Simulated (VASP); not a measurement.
OSZICAR of a VASP run on GdN (rock salt):

**OSZICAR**
```
       N       E                     dE             d eps       ncg     rms          rms(c)
DAV:   1     0.490300140245E+02    0.49030E+02   -0.75023E+03  1584   0.134E+03
DAV:   2    -0.158703810185E+02   -0.64900E+02   -0.60902E+02  2104   0.258E+02
DAV:   3    -0.191326150784E+02   -0.32622E+01   -0.32019E+01  2162   0.465E+01
DAV:   4    -0.191744045314E+02   -0.41789E-01   -0.41837E-01  2000   0.430E+00
DAV:   5    -0.191750480343E+02   -0.64350E-03   -0.64312E-03  2013   0.508E-01    0.310E+01
DAV:   6    -0.172815879635E+02    0.18935E+01   -0.16507E+01  1889   0.262E+01    0.269E+01
DAV:   7    -0.171213820422E+02    0.16021E+00   -0.13198E+00  1845   0.771E+00    0.181E+01
DAV:   8    -0.171152199897E+02    0.61621E-02   -0.11387E-01  1746   0.360E+00    0.534E+00
DAV:   9    -0.171109748733E+02    0.42451E-02   -0.13304E-02  1954   0.913E-01    0.314E-01
DAV:  10    -0.171110156740E+02   -0.40801E-04   -0.41647E-04  2067   0.207E-01    0.126E-01
DAV:  11    -0.171110095022E+02    0.61718E-05   -0.29532E-05  1988   0.510E-02    0.145E-02
DAV:  12    -0.171110091707E+02    0.33144E-06   -0.20355E-06  2159   0.157E-02    0.977E-03
DAV:  13    -0.171110091346E+02    0.36068E-07   -0.47205E-07  1892   0.495E-03
   1 F= -.16205110E+02 E0= -.16205120E+02  d E =-.162051E+02
```

### Question
Which electronic solver shows in the log?

### Answer
It is blocked Davidson (ALGO = Normal, or the opening steps of other solvers). The INCAR had ALGO = Normal.

### Question
Can the final energy be trusted as converged?

### Answer
The run converged. It stopped with EDIFF = 1E-7, NELM = 100, NSW = 40 and EDIFFG = -0.01 after 1 ionic step (PBEsol GGA, plane waves, VASP's PBE PAW potentials (set 64)). The 4f electrons are frozen in the core of the lanthanide potential, so 4f levels, which can set the real gap, and their magnetism are missing.

The compound is GdN in the rock salt structure. It was relaxed first under an external pressure of 5 GPa, which this run keeps (PSTRESS = 50). F and E0 in the last line therefore include the pV term and are enthalpies, which is why they lie above the energy of the last electronic step.
